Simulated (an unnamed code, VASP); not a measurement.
# Co (Co(0001) film of 4 layers) in two plane-wave programs

Aim: how closely do two programs agree when they are given the same cell, functional and k mesh? The cell is taken from a series of runs on this material, whose earlier steps may have relaxed, scaled, displaced or heated it; both programs get it as it stands.

Calculated with the unnamed code; plane waves, with VASP 6.6.1 beside it; LDA.

### Step 1. The starting structure

The cell holds 4 atoms: 4 Co. Its edges and angles: a = 2.504 Å, b = 2.504 Å, c = 17.134 Å, α = 90.0°, β = 90.0°, γ = 120.0°. It derives from Co. Vacuum lies along c.

### Step 2. The unnamed code: single point, LDA

The unnamed code runs on its default PAW (the set named soft_2) files.

A single point takes one fixed geometry, so differences don't come from the geometry; what else differs is listed under the comparison.

The input, input.yaml:

```yaml
crystal:
  lattice:
    - [2.50435, 0.0, 0.0]
    - [-1.25218, 2.16884, 0.0]
    - [0.0, 0.0, 17.13439]
  atoms:
    - { symbol: Co, position: [0.33333333, 0.66666667, 0.32099184], spin: 1.8 }
    - { symbol: Co, position: [0.66666667, 0.33333333, 0.44033061], spin: 1.8 }
    - { symbol: Co, position: [0.33333333, 0.66666667, 0.55966939], spin: 1.8 }
    - { symbol: Co, position: [0.66666667, 0.33333333, 0.67900816], spin: 1.8 }
  periodic: [true, true, false]
kpoints:
  mp_grid: { grid: [9, 9, 1] }
hamiltonian:
  xc: lda
scf:
  occupations: { method: gaussian, width: 0.1 }
  lower_state_search: "off"
output:
  forces: true
  stress: true
  eigenvalues: true
  populations: true
magnetization:
  spin_polarized: true
```

On the command line:

```bash
> dft run input.yaml --threads 4 --pin off --max-ram 16384MiB --backend cpu --events-out ev --progress --plain --runs-dir out
```

Numbers of over 12 decimals in the logs are rounded to 6 here.

Output:

```text
Warning: crystal.periodic: the lattice vector that does not repeat stood 0.000° off the slab's normal, 17.134 Å along it as the deck builds it. The run solves the slab on a vector along the normal, 36.069 Å long, with every atom where it was (on the deck's vector they left 11.00 Å outside them, and the widest stretch free of ions among them is 2.04 Å). A fractional position that the run reports is one of the run's ce [...]
crystal.periodic: the lattice vector that does not repeat stood 0.000° off the slab's normal, 17.134 Å along it as the deck builds it. The run solves the slab on a vector along the normal, 36.069 Å long, with every atom where it was (on the deck's vector they left 11.00 Å outside them, and the widest stretch free of ions among them is 2.04 Å). A fractional position that the run reports is one of the run's cell, which [...]
Engine: dft, aarch64-unknown-linux-gnu
Pseudopotentials: kind: paw
Pseudopotential: Co, paw, valence charge 17, recommended cutoff 420 eV (normal), Co.paw
Functional definition: SPW92
  exchange = slater_x
  correlation = pw_c
Crystal: 4 atoms, lattice volume = 195.909 Å³
Basis set: ecut = 420 eV, 3811 PW (Γ)
Bands: 46, of which v1, the nominal top of the filled ones, is band 34 counted from 1 (33 counted from 0)
Symmetry: 12 space group operations
Space group: P-3m1 (ITA 164), of the structure as read, at distance tolerance 5.8e-5 Å
Magnetic group: BNS 164.85 (UNI 1315), of the structure as read, at distance tolerance 5.8e-5 Å
k-points: 12 of 81
Non-local potential: Co, projectors of the file, l = 0: 3, l = 1: 2, l = 2: 3, l = 3: 1
PAW form: soft (Blöchl's): semilocal exchange-correlation on the pseudo side does not see the compensation charge
PAW frozen core: Co, regenerated for the run's functional, and the local potential with it (the file was generated under x = pbe(κ = 0.804, μ = 0.219515), c = pbe(β = 0.066725))
PAW one-centre angular grid: Co, 590 points (default); XC on 64 Gauss nodes
Initial density: superposition of atomic densities (neutral atoms: chi_scale 0, normalization atom)
Starting moments: Σ|m| = 7.2 μB on 4 of 4 sites
Initial wavefunctions: pseudopotential atomic-orbital guess
Functional: x = slater, c = lda
SCF iter   1: F=—  HF=-20249.874855 eV  |F-HF|=—  |Δ(HF+E_count)|=         —  Δρ=3.69e-2 (↑1.25e-2 ↓3.69e-2)  dr2=1.78e1  dr2_m=7.74e-1  M=6.514 μB ∫|m|=6.688 μB  β_m=0.30  ethr=3.10e-3  ⟨swp⟩=17.2  Hψ=8798  notcnv=0  defer=23
preconditioner: auto → LDOS  [metal: Δε(μ)=0.026 eV  Ē_g=7.987 eV  σ=0.100 eV  W_gap=0.15  n_scr=26 (ndim 8)  ℏωp=15.9 eV  f_vac=0.720  D(μ)=4.59/eV (n_scr^D=22)]
spin=Collinear: LDOS preconditioning applied to the charge; magnetization (m = ρ↑ − ρ↓) channel mixes plain (no charge-response kernel on spin).
[...]
SCF iter   8: F=—  HF=-20248.820825 eV  |F-HF|=—  |Δ(HF+E_count)|=   3.50e-3  Δρ=2.46e-3 (↑2.46e-3 ↓2.35e-3)  dr2=7.54e-5  dr2_m=1.04e-2  M=6.335 μB ∫|m|=6.819 μB  β_m=0.63  ethr=3.24e-7  ⟨swp⟩=3.3  Hψ=2216  notcnv=0  defer=100
SCF iter   9: F=—  HF=-20248.826133 eV  |F-HF|=—  |Δ(HF+E_count)|=   5.31e-3  Δρ=9.80e-4 (↑5.85e-4 ↓9.80e-4)  dr2=3.04e-3  dr2_m=4.45e-4  M=6.331 μB ∫|m|=6.877 μB  β_m=0.70  ethr=1.11e-7  ⟨swp⟩=4.2  Hψ=2859  notcnv=0  defer=100
SCF iter  10: F=—  HF=-20248.825972 eV  |F-HF|=—  |Δ(HF+E_count)|=   1.61e-4  Δρ=4.49e-4 (↑1.48e-4 ↓4.49e-4)  dr2=7.93e-4  dr2_m=9.60e-5  M=6.333 μB ∫|m|=6.882 μB  β_m=0.85  ethr=1.11e-7  ⟨swp⟩=3.1  Hψ=2312  notcnv=0  defer=100
SCF iter  11: F=—  HF=-20248.826134 eV  |F-HF|=—  |Δ(HF+E_count)|=   1.63e-4  Δρ=4.19e-4 (↑4.19e-4 ↓4.09e-4)  dr2=7.31e-4  dr2_m=9.41e-7  M=6.331 μB ∫|m|=6.883 μB  β_m=0.58  ethr=1.11e-7  ⟨swp⟩=2.9  Hψ=2154  notcnv=0  defer=100
SCF iter  12: F=—  HF=-20248.826009 eV  |F-HF|=—  |Δ(HF+E_count)|=   1.26e-4  Δρ=1.02e-4 (↑1.02e-4 ↓7.39e-5)  dr2=2.65e-5  dr2_m=3.71e-6  M=6.333 μB ∫|m|=6.883 μB  β_m=0.49  ethr=1.11e-7  ⟨swp⟩=3.0  Hψ=2262  notcnv=0  defer=100
SCF iter  13: F=—  HF=-20248.826010 eV  |F-HF|=—  |Δ(HF+E_count)|=   1.46e-6  Δρ=6.86e-5 (↑3.02e-5 ↓6.86e-5)  dr2=3.20e-6  dr2_m=4.13e-6  M=6.333 μB ∫|m|=6.883 μB  β_m=0.74  ethr=3.90e-8  ⟨swp⟩=3.2  Hψ=2079  notcnv=0  defer=100
SCF iter  14: F=—  HF=-20248.826023 eV  |F-HF|=—  |Δ(HF+E_count)|=   1.22e-5  Δρ=4.20e-5 (↑1.48e-5 ↓4.20e-5)  dr2=5.26e-6  dr2_m=4.57e-7  M=6.333 μB ∫|m|=6.884 μB  β_m=0.75  ethr=4.71e-9  ⟨swp⟩=2.5  Hψ=1842  notcnv=0  defer=100
SCF iter  15: F=—  HF=-20248.826022 eV  |F-HF|=—  |Δ(HF+E_count)|=   2.98e-7  Δρ=5.13e-6 (↑5.13e-6 ↓4.78e-6)  dr2=4.34e-7  dr2_m=1.67e-8  M=6.333 μB ∫|m|=6.884 μB  β_m=0.59  ethr=4.71e-9  ⟨swp⟩=2.9  Hψ=1750  notcnv=0  defer=100
iter 16 did not close the SCF: its close was put off for the exchange–correlation potential of the local minority spin (scf_convergence_deferred on its scf_iter line)
[...]
SCF iter  18: F=-20248.826022 eV  HF=-20248.826022 eV  |F-HF|=2.33e-10  |Δ(HF+E_count)|=   4.46e-9  Δρ=1.85e-7 (↑1.85e-7 ↓1.58e-7)  dr2=1.33e-10  dr2_m=1.17e-11  M=6.333 μB ∫|m|=6.884 μB  β_m=1.00  ethr=3.77e-12  ⟨swp⟩=3.3  Hψ=2943  notcnv=0
Mixer restart at iter 18: flushing history
SCF iter  19: F=-20248.826022 eV  HF=-20248.826022 eV  |F-HF|=1.93e-7  |Δ(HF+E_count)|=   3.81e-9  Δρ=6.26e-6 (↑1.58e-6 ↓6.26e-6)  dr2=2.02e-7  dr2_m=9.97e-9  M=6.333 μB ∫|m|=6.884 μB  β_m=1.00  ethr=1.00e-12  ⟨swp⟩=3.7  Hψ=2398  notcnv=0  κ⁻¹=1.0e0(r=1)
iter 20 met the thresholds in force, and the SCF goes on: an eigenvalue changes by 4.21 meV, over its tolerance of 1.00 meV (output.eigenvalues, Limitations)
SCF iter  20: F=-20248.826022 eV  HF=-20248.826022 eV  |F-HF|=1.09e-9  |Δ(HF+E_count)|=   3.77e-9  Δρ=4.66e-7 (↑3.01e-7 ↓4.66e-7)  dr2=1.07e-9  dr2_m=1.61e-11  M=6.333 μB ∫|m|=6.884 μB  β_m=1.00  ethr=1.00e-12  ⟨swp⟩=3.3  Hψ=3673  notcnv=0  κ⁻¹=1.8e-3(r=2)
iter 21 met the thresholds in force, and the SCF goes on: an eigenvalue changes by 6.38 meV, over its tolerance of 1.00 meV (output.eigenvalues, Limitations)
SCF iter  21: F=-20248.826022 eV  HF=-20248.826022 eV  |F-HF|=1.40e-9  |Δ(HF+E_count)|=  2.18e-10  Δρ=5.15e-7 (↑1.32e-7 ↓5.15e-7)  dr2=1.47e-9  dr2_m=7.09e-11  M=6.333 μB ∫|m|=6.884 μB  β_m=1.00  ethr=1.00e-12  ⟨swp⟩=2.3  Hψ=3184  notcnv=0  κ⁻¹=3.8e-5(r=3)
iter 22 met the thresholds in force, and the SCF goes on: an eigenvalue changes by 2.63 meV, over its tolerance of 1.00 meV (output.eigenvalues, Limitations)
SCF iter  22: F=-20248.826022 eV  HF=-20248.826022 eV  |F-HF|=7.28e-11  |Δ(HF+E_count)|=  1.09e-11  Δρ=2.55e-7 (↑7.69e-8 ↓2.55e-7)  dr2=3.72e-10  dr2_m=2.13e-11  M=6.333 μB ∫|m|=6.884 μB  β_m=1.00  ethr=1.00e-12  ⟨swp⟩=1.8  Hψ=2546  notcnv=0  κ⁻¹=1.1e-5(r=4)
SCF iter  23: F=-20248.826022 eV  HF=-20248.826022 eV  |F-HF|=8.73e-10  |Δ(HF+E_count)|=  3.02e-10  Δρ=1.39e-8 (↑1.39e-8 ↓1.07e-8)  dr2=6.08e-13  dr2_m=6.09e-14  M=6.333 μB ∫|m|=6.884 μB  ethr=1.00e-12  ⟨swp⟩=2.0  Hψ=2669  notcnv=0
SCF 1 converged in 23 iterations: F = -20248.826022 eV  dr2 = 6.08e-13
  greatest PAW one-centre occupation: 1.003 electrons in one spin orbital (limit 2), on the Co atom at site 3 (counted from 0), in its partial waves of l = 1
SCF converged after 23 iterations
an eigenvalue changed by more than its tolerance at an iteration that met the thresholds in force, so the SCF went on 5 times, its first undamped step at iteration 18: the last check found none over its tolerance
Magnetization: 6.3327 μB (37.1663 up, 30.8337 down)
Absolute magnetization: 6.8857 μB (∫|ρ↑−ρ↓|, with the PAW one-centre terms)
Spin contamination: 0.1067 ħ² per cell (⟨S²⟩ above its minimum at these occupations)
Per-site moments (μB) at R_I (Å): [(1.690750, 1.033046), (1.591359, 1.033046), (1.591359, 1.033046), (1.690750, 1.033046)]
Free energy (F): -20248.826022 eV
Harris-Foulkes:  -20248.826022 eV  (|F-HF|=8.73e-10)
Internal energy: -20248.806266 eV  (E = F + TS)
E sigma→0 (E₀):  -20248.816144 eV
Entropy (-TS):   -0.019756 eV (-4.939 meV/atom)
Fermi energy:    -5.261490 eV
--- Per-component energies (eV) ---
  E_band       = -2581.722244
  E_kinetic    = 1808.546159
  E_local      = -501050.859817  (includes V_loc(G=0)·N_el)
  E_nonlocal   = 1841.994411
  E_hartree    = 248794.872097
  E_xc         = -625.277887
  E_vxc        = -811.669464  (∫ρ·V_xc dr)
  E_paw        = -5811.732383  (= ΣΔE_a)
  E_vpaw       = -1959.477780  (= ΣTr[D̂ρ^β])
  E_aug_tail   = 0.000118  (compensation charges beyond the density's cutoff)
  E_ewald      = 234791.978033
  E_core_change = 1.673002  (= ΣΔE_core)
  E_smearing   = -0.019756  (= −TS)
  E_closure    = -0.000000  (closes the sum)
  Σ components = -20248.826022   (vs F -20248.826022, Δ=0.00e0)
--- Forces (eV/Å), atoms counted from 1 ---
  atom   1  Co     0.00000000    -0.00000000     1.17705414
  atom   2  Co    -0.00000000    -0.00000000    -0.50933466
  atom   3  Co     0.00000000     0.00000000     0.50933466
  atom   4  Co    -0.00000000     0.00000000    -1.17705414
  max |Σ_I F_I| component: 6.94e-18 eV/Å
--- 2D stress c σ (N/m, compression-positive) ---
      -23.426186      -0.000000      -0.000000
       -0.000000     -23.426186       0.000000
        0.000000       0.000000       0.000000
  P = ½ c Tr σ = -23.4262 N/m
--- Band table (eV; the first three rows and the last of 24) ---
  k-point 0 ↑: bands = [... 30 lower, -7.4808, -6.9084, -6.9084, -6.5309, -6.5309, -6.2168, -6.2168, -6.1181, ... 8 higher]
  k-point 1 ↑: bands = [... 30 lower, -7.3130, -7.1341, -6.9665, -6.8987, -6.6678, -6.5706, -6.2234, -6.2152, ... 8 higher]
  k-point 2 ↑: bands = [... 30 lower, -7.0571, -7.0486, -6.8795, -6.7512, -6.6203, -6.5751, -6.2309, -6.0032, ... 8 higher]
  k-point 11 ↓: bands = [... 30 lower, -5.2873, -4.6525, -4.6326, -4.6326, -4.3848, -4.3848, 0.3863, 0.7388, ... 8 higher]
  ° read free of the cell's end (the report's vacuum.weakly_bound_levels)
--- Löwdin populations: 4 sites ---
  site symbol       q [e]    m [muB]
     0     Co     16.7991     1.6901
     1     Co     16.7834     1.5878
     2     Co     16.7834     1.5878
     3     Co     16.7991     1.6901
  spilling = 0.012280 (of n_electrons = 68.000000)
```

Run time: 11 s. Hardware: 4 threads of Arm Neoverse V2, shared host; peak memory 0.57 GiB.

[end of part 1 of 2]

[Lines on the potential files, build, host, timing and source positions are cut from VASP's logs without a mark.]

[Logs are printed without paths, hosts, clocks, repeated set-up lines and the standing remarks that a program may print on its own settings, such as how far it seeks lower states.]

[Hosts, paths, dates, database ids (printed as entryN), source tags and the programs' standing remarks are cut or masked in the printed files.]

[VASP runs that did not converge can be left out without a line of their own.]
